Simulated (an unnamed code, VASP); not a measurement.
# Cross-check of SnS (puckered SnS bilayer, AA) between VASP and the unnamed code

One calculation is typed for both programs; each brings its own data sets. How far apart do they land? The structure shown is the start of the unnamed-code relaxation below; VASP solves that cell, so the two are compared at the walk's first step.

Calculated with the unnamed code; plane waves, with VASP 6.6.1 beside it; PBE with D3(BJ).

### 1. Set-up

The cell holds 8 atoms: 4 Sn and 4 S. Cell: a = 4.300 Å, b = 4.080 Å, c = 47.575 Å, α = 90.0°, β = 90.0°, γ = 90.0°. Vacuum lies along c.

### 2. The unnamed code: relaxation, PBE with D3(BJ)

The unnamed code runs on its default PAW (the set named soft_2) files.

The two programs are compared at the cell with which this relaxation starts, whose forces are those of its first step.

Input file input.yaml:

```yaml
crystal:
  lattice:
    - [4.3, 0.0, 0.0]
    - [0.0, 4.08, 0.0]
    - [0.0, 0.0, 47.5751999986]
  atoms:
    - { symbol: Sn, position: [0.06, 0.0, 0.4130303183] }
    - { symbol: S, position: [0.44, 0.5, 0.4151322538] }
    - { symbol: S, position: [0.94, 0.0, 0.4663690326] }
    - { symbol: Sn, position: [0.56, 0.5, 0.4684709681] }
    - { symbol: Sn, position: [0.06, 0.0, 0.5315290319] }
    - { symbol: S, position: [0.44, 0.5, 0.5336309674] }
    - { symbol: S, position: [0.94, 0.0, 0.5848677462] }
    - { symbol: Sn, position: [0.56, 0.5, 0.5869696817] }
  periodic: [true, true, false]
kpoints:
  mp_grid: { grid: [8, 8, 1] }
hamiltonian:
  xc: pbe
  dispersion: d3bj
scf:
  occupations: { method: fermi_dirac, width: 0.05 }
  convergence: { dr2_threshold: 1.0e-09 }
relax:
  f_tol: 0.004
  max_steps: 90
  cell: {}
output:
  write_potential: true
  write_density: true
  volumetric_format: npy
```

On the command line:

```console
dft run input.yaml --threads 4 --pin off --max-ram 8192MiB --backend cpu --events-out ev --progress --plain --runs-dir out
```

Numbers of over 12 decimals in the logs are rounded to 6 here.

The program printed:

```text
Warning: relax.cell: scf.convergence.dr2_threshold = 1e-9 eV is looser than the 2.39533196444e-10 eV advised for a relaxation that steers and ends on the stress (1e-10 eV for each atom of the cell: 8, times the square of relax.cell.stress_2d_tol = 0.05 N/m over 18.3 Å (the atoms' height at the walk's start and 5 Å past either face), 2.736e-2 GPa, over a crystal's default 0.05). What an SCF threshold leaves in a stress goes as its square root, and in the free energy as the threshold itself, and one threshold admits the most on a small cell: [figures from the program's tests cut] Set scf.convergence.dr2_threshold to 2.39533196444e-10 eV or tighter. [rest of the remark cut]
Engine: dft, aarch64-unknown-linux-gnu
Pseudopotentials: kind: paw
Pseudopotential: Sn, paw, valence charge 14, recommended cutoff 420 eV (normal), Sn.paw
Pseudopotential: S, paw, valence charge 6, recommended cutoff 420 eV (normal), S.paw
Functional definition: PBE
  parameter kappa = 0.804
  parameter beta = 0.066725
  exchange = pbe_x(kappa = kappa, mu = beta*pi^2/3)
  correlation = pbe_c(beta = beta)
Crystal: 8 atoms, lattice volume = 834.659 Å³
Basis set: ecut = 420 eV, 16289 PW (Γ), exchange–correlation on 60×60×640 points (8 copies of the dense FFT grid, shifted against one another)
Bands: 48, of which v1, the nominal top of the filled ones, is band 40 counted from 1 (39 counted from 0)
Symmetry: 4 space group operations
Space group: Pmn21 (ITA 31), of the structure as read, at distance tolerance 9.4e-5 Å
k-points: 25 of 64 (time reversal used)
Non-local potential: Sn, projectors of the file, l = 0: 2, l = 1: 2, l = 2: 2, l = 3: 2
Non-local potential: S, projectors of the file, l = 0: 2, l = 1: 2, l = 2: 2
PAW form: soft (Blöchl's): semilocal exchange-correlation on the pseudo side does not see the compensation charge
PAW one-centre angular grid: Sn, 590 points (default); XC on 64 Gauss nodes
PAW one-centre angular grid: S, 110 points (default); XC on 64 Gauss nodes
Initial density: superposition of atomic densities (neutral atoms: chi_scale 0, normalization atom), corrected by the library's trained network
Initial wavefunctions: pseudopotential atomic-orbital guess
Functional: x = pbe(κ = 0.804, μ = 0.219515), c = pbe(β = 0.066725)
SCF iter   1: F=—  HF=-27710.123106 eV  |F-HF|=—  |Δ(HF+E_count)|=         —  Δρ=9.71e-4  dr2=2.12e-2  ethr=1.77e-3  ⟨swp⟩=12.0  Hψ=7103  notcnv=0
preconditioner: auto → Resta (q_TF=auto, 1.846 Å⁻¹)  ε∞=1.5  [insulator: Δε(μ)=1.204 eV  Ē_g=16.243 eV  σ=0.050 eV  W_gap=1.00  n_scr=90 (ndim 8)  ℏωp=11.5 eV  f_vac=0.736  D(μ)=0.00/eV (n_scr^D=0)  ε∞_Penn≈1.5  vacuum switching on, ρ_ref=1.9e-2 e/Å³]
SCF iter   2: F=—  HF=-27710.123285 eV  |F-HF|=—  |Δ(HF+E_count)|=   1.79e-4  Δρ=7.25e-4  dr2=3.35e-2  ethr=2.65e-5  ⟨swp⟩=3.8  Hψ=3100  notcnv=0  defer=46
SCF iter   3: F=—  HF=-27710.119912 eV  |F-HF|=—  |Δ(HF+E_count)|=   3.37e-3  Δρ=3.92e-4  dr2=5.39e-3  ethr=2.65e-5  ⟨swp⟩=2.6  Hψ=1764  notcnv=0  defer=46
SCF iter   4: F=—  HF=-27710.119700 eV  |F-HF|=—  |Δ(HF+E_count)|=   2.12e-4  Δρ=1.63e-4  dr2=2.86e-4  ethr=6.73e-6  ⟨swp⟩=2.8  Hψ=1548  notcnv=0  defer=46
SCF iter   5: F=—  HF=-27710.119885 eV  |F-HF|=—  |Δ(HF+E_count)|=   1.85e-4  Δρ=5.31e-5  dr2=3.20e-5  ethr=3.57e-7  ⟨swp⟩=3.6  Hψ=2719  notcnv=0  defer=46
SCF iter   6: F=—  HF=-27710.120114 eV  |F-HF|=—  |Δ(HF+E_count)|=   2.29e-4  Δρ=1.90e-5  dr2=3.21e-6  ethr=4.00e-8  ⟨swp⟩=2.9  Hψ=2436  notcnv=0  defer=46
SCF iter   7: F=—  HF=-27710.120193 eV  |F-HF|=—  |Δ(HF+E_count)|=   7.85e-5  Δρ=5.99e-6  dr2=4.60e-7  ethr=4.01e-9  ⟨swp⟩=2.8  Hψ=2519  notcnv=0  defer=46
SCF iter   8: F=—  HF=-27710.120193 eV  |F-HF|=—  |Δ(HF+E_count)|=   2.68e-8  Δρ=1.83e-6  dr2=3.47e-8  ethr=5.75e-10  ⟨swp⟩=3.6  Hψ=2651  notcnv=0  defer=46
SCF iter   9: F=—  HF=-27710.120193 eV  |F-HF|=—  |Δ(HF+E_count)|=   4.35e-8  Δρ=5.36e-7  dr2=2.59e-9  ethr=4.34e-11  ⟨swp⟩=3.0  Hψ=2494  notcnv=0  defer=46
SCF iter  10: F=-27710.120193 eV  HF=-27710.120193 eV  |F-HF|=2.69e-10  |Δ(HF+E_count)|=   6.58e-9  Δρ=1.43e-7  dr2=2.42e-10  ethr=1.25e-12  ⟨swp⟩=12.0  Hψ=9736  notcnv=0
SCF 1 converged in 10 iterations: F = -27710.120193 eV  dr2 = 2.42e-10
  greatest PAW one-centre occupation: 0.992 electrons in one spin orbital (limit 2), on the Sn atom at site 3 (counted from 0), in its partial waves of l = 2
[...]
preconditioner: auto → Resta (q_TF=auto, 1.858 Å⁻¹)  ε∞=1.5  [insulator: Δε(μ)=1.068 eV  Ē_g=16.103 eV  σ=0.050 eV  W_gap=1.00  n_scr=92 (ndim 8)  ℏωp=11.7 eV  f_vac=0.726  D(μ)=0.00/eV (n_scr^D=0)  ε∞_Penn≈1.5  vacuum switching on, ρ_ref=1.9e-2 e/Å³]
[...]
SCF iter   6: F=—  HF=-27710.544955 eV  |F-HF|=—  |Δ(HF+E_count)|=   7.24e-5  Δρ=1.97e-6  dr2=2.48e-8  ethr=1.83e-9  ⟨swp⟩=3.1  Hψ=2168  notcnv=0
SCF iter   7: F=—  HF=-27710.544955 eV  |F-HF|=—  |Δ(HF+E_count)|=   2.03e-8  Δρ=5.99e-7  dr2=4.88e-9  ethr=3.10e-11  ⟨swp⟩=3.1  Hψ=2680  notcnv=0
SCF iter   8: F=-27710.544955 eV  HF=-27710.544955 eV  |F-HF|=1.24e-10  |Δ(HF+E_count)|=   1.01e-9  Δρ=1.72e-7  dr2=4.17e-10  ethr=1.25e-12  ⟨swp⟩=12.1  Hψ=9549  notcnv=0
SCF 10 converged in 8 iterations: F = -27710.544955 eV  dr2 = 4.17e-10
relax step  10: F+E_penalty+E_count = -27710.54495469 eV  Δ(F+E_penalty+E_count) = -1.689e-4 eV  max|allowed force component| = 8.121e-4 eV/Å  Δτ_max = 0.0070 Å  P = +0.002 N/m  Ω = 802.953 Å³  energy of the carried Pulay correction = +1.526e-3 eV  fix = [c, alpha, beta]  reactions: c +0.000 N/m  (8 SCF iters, accepted)
Initial wavefunctions: pseudopotential atomic-orbital guess (no wavefunctions were taken with the density)
iter 1 solved again at ethr=7.62e-7 eV; its pass at ethr=3.10e-3 eV (dr2=6.10e-4 eV) is discarded
SCF iter   1: F=—  HF=-27710.543452 eV  |F-HF|=—  |Δ(HF+E_count)|=         —  Δρ=1.75e-5  dr2=3.47e-7  ethr=7.62e-7  ⟨swp⟩=5.5  Hψ=11596  notcnv=0
eigensolver tolerance schedule: the retry pair's looser diagonalisation over-reported the residual by 1757.20 of it (diagonalisation noise at 0.76 of the residual, at the tolerance the schedule requests for it); recorded, not acted on — ethr = c·dr2/N_el stays at c = 1.0e-1
preconditioner: auto → Resta (q_TF=auto, 1.858 Å⁻¹)  ε∞=1.5  [insulator: Δε(μ)=1.070 eV  Ē_g=16.101 eV  σ=0.050 eV  W_gap=1.00  n_scr=92 (ndim 8)  ℏωp=11.7 eV  f_vac=0.726  D(μ)=0.00/eV (n_scr^D=0)  ε∞_Penn≈1.5  vacuum switching on, ρ_ref=1.9e-2 e/Å³]
SCF iter   2: F=—  HF=-27710.543778 eV  |F-HF|=—  |Δ(HF+E_count)|=   3.26e-4  Δρ=8.81e-6  dr2=8.77e-8  ethr=4.33e-10  ⟨swp⟩=4.5  Hψ=3788  notcnv=0
SCF iter   3: F=—  HF=-27710.543778 eV  |F-HF|=—  |Δ(HF+E_count)|=   3.18e-7  Δρ=1.57e-6  dr2=5.54e-8  ethr=1.10e-10  ⟨swp⟩=2.6  Hψ=2345  notcnv=0
SCF iter   4: F=—  HF=-27710.543778 eV  |F-HF|=—  |Δ(HF+E_count)|=  6.26e-10  Δρ=8.78e-7  dr2=4.30e-8  ethr=6.93e-11  ⟨swp⟩=3.4  Hψ=2318  notcnv=0
SCF iter   5: F=—  HF=-27710.543778 eV  |F-HF|=—  |Δ(HF+E_count)|=   3.41e-9  Δρ=3.64e-7  dr2=1.24e-9  ethr=5.37e-11  ⟨swp⟩=2.2  Hψ=1499  notcnv=0
SCF iter   6: F=-27710.543778 eV  HF=-27710.543778 eV  |F-HF|=1.02e-10  |Δ(HF+E_count)|=  1.06e-10  Δρ=1.46e-7  dr2=1.75e-10  ethr=1.25e-12  ⟨swp⟩=16.5  Hψ=10285  notcnv=0
SCF 11 converged in 6 iterations: F = -27710.543778 eV  dr2 = 1.75e-10
relax step  11: F+E_penalty+E_count = -27710.54377783 eV  Δ(F+E_penalty+E_count) = +1.177e-3 eV  max|allowed force component| = 9.743e-4 eV/Å  Δτ_max = 0.0000 Å  P = -0.007 N/m  Ω = 802.953 Å³  fix = [c, alpha, beta]  reactions: c -0.000 N/m  stress off target by 1.11e-2 N/m on what of the cell is left free  SCF on the basis re-selected at this cell (its energy is not comparable with the rows above)  (6 SCF iters)
basis re-selected at this cell: Δ(F+E_penalty+E_count) = +1.177e-3 eV, ΔP = -0.008 N/m vs the last step (what re-selecting the basis moved, of the pressure what is left beyond the Pulay correction that the steps carried, after the strain that the cell walked since its last selection, with what the two solves' SCF thresholds leave and, on support functions, any second-order correction that the steps lacked; it is no m [...]
SCF converged after 6 iterations
Free energy (F): -27710.543778 eV
Harris-Foulkes:  -27710.543778 eV  (|F-HF|=1.02e-10)
Internal energy: -27710.543775 eV  (E = F + TS)
E sigma→0 (E₀):  -27710.543777 eV
Entropy (-TS):   -0.000003 eV (-0.000 meV/atom)
Fermi energy:    -3.884488 eV
--- Per-component energies (eV) ---
  E_band       = -1407.248079
  E_kinetic    = 1166.739474
  E_local      = -280078.274469  (includes V_loc(G=0)·N_el)
  E_nonlocal   = -16.875151
  E_hartree    = 139837.860669
  E_xc         = -1920.961232
  E_vxc        = -735.031075  (∫ρ·V_xc dr)
  E_paw        = -18933.428487  (= ΣΔE_a)
  E_vpaw       = -1419.529172  (= ΣTr[D̂ρ^β])
  E_aug_tail   = 0.000005  (compensation charges beyond the density's cutoff)
  E_ewald      = 132236.560843
  E_disp       = -2.165427  (pairwise vdW)
  E_smearing   = -0.000003  (= −TS)
  E_closure    = 0.000000  (closes the sum)
  Σ components = -27710.543778   (vs F -27710.543778, Δ=0.00e0)
--- Forces (eV/Å), atoms counted from 1 ---
  atom   1  Sn     0.00041864     0.00000000    -0.00056972
  atom   2  S     -0.00042285    -0.00000000    -0.00097429
  atom   3  S      0.00019205    -0.00000000     0.00003735
  atom   4  Sn    -0.00018836     0.00000000    -0.00016399
  atom   5  Sn    -0.00018836     0.00000000     0.00016399
  atom   6  S      0.00019205    -0.00000000    -0.00003735
  atom   7  S     -0.00042285    -0.00000000     0.00097429
  atom   8  Sn     0.00041864     0.00000000     0.00056972
  max |Σ_I F_I| component: 1.03e-6 eV/Å
--- 2D stress c σ (N/m, compression-positive) ---
       -0.002024       0.000000       0.000000
        0.000000      -0.011131      -0.000000
        0.000000      -0.000000      -0.000000
  P = ½ c Tr σ = -0.0066 N/m
--- Band table (eV; the first three rows and the last of 25) ---
  k-point 0: bands = [... 36 lower, -6.4126, -6.3914, -5.1424, -4.4478, -3.3777, -2.0068, -1.0309, -0.8292, ... 4 higher]
  k-point 1: bands = [... 36 lower, -6.0449, -5.9754, -5.2262, -4.5129, -3.2651, -1.9108, -1.0767, -0.7175, ... 4 higher]
  k-point 2: bands = [... 36 lower, -5.4861, -5.2497, -5.2345, -4.7521, -2.8841, -2.3421, -1.9303, -1.6155, ... 4 higher]
  k-point 24: bands = [... 36 lower, -6.7137, -6.7137, -5.8079, -5.8079, -1.2236, -1.2236, -0.9841, -0.9841, ... 4 higher]
  the weakly bound empty levels are not read free of the cell's end (no_gap_told)
--- Relaxed structure (10 steps of the walk, 10 accepted, 1 SCFs on fresh bases) ---
  F+E_penalty+E_count = -27710.54377783 eV   max|allowed force component| = 9.743e-4 eV/Å   (the final SCF, on the basis selected at the relaxed cell)
  cell:  # Å, volume = 802.9525 Å³
    - [4.155937, 0, 0]
    - [0, 4.061068, 0]
    - [0, 0, 47.5751999986]
  atoms:
    - { symbol: Sn, position: [0.029909, 0, 0.406194] }
    - { symbol: S, position: [0.473762, 0.5, 0.412074] }
    - { symbol: S, position: [0.973899, 0, 0.460649] }
    - { symbol: Sn, position: [0.522430, 0.5, 0.466554] }
    - { symbol: Sn, position: [0.022430, 0, 0.533446] }
    - { symbol: S, position: [0.473899, 0.5, 0.539351] }
    - { symbol: S, position: [0.973762, 0, 0.587926] }
    - { symbol: Sn, position: [0.529909, 0.5, 0.593806] }
```

Elapsed: 5.4 min, on 4 threads of Arm Neoverse V1, shared host; peak memory 1.6 GiB.

(Continued in part 2 of 2.)

[Lines on the potential files, build, host, timing and source positions are cut from VASP's logs without a mark.]

[Logs are printed without paths, hosts, clocks, repeated set-up lines and the standing remarks that a program may print on its own settings, such as how far it seeks lower states.]

[Hosts, paths, dates, database ids (printed as entryN), source tags and the programs' standing remarks are cut or masked in the printed files.]

[VASP runs that did not converge can be left out without a line of their own.]
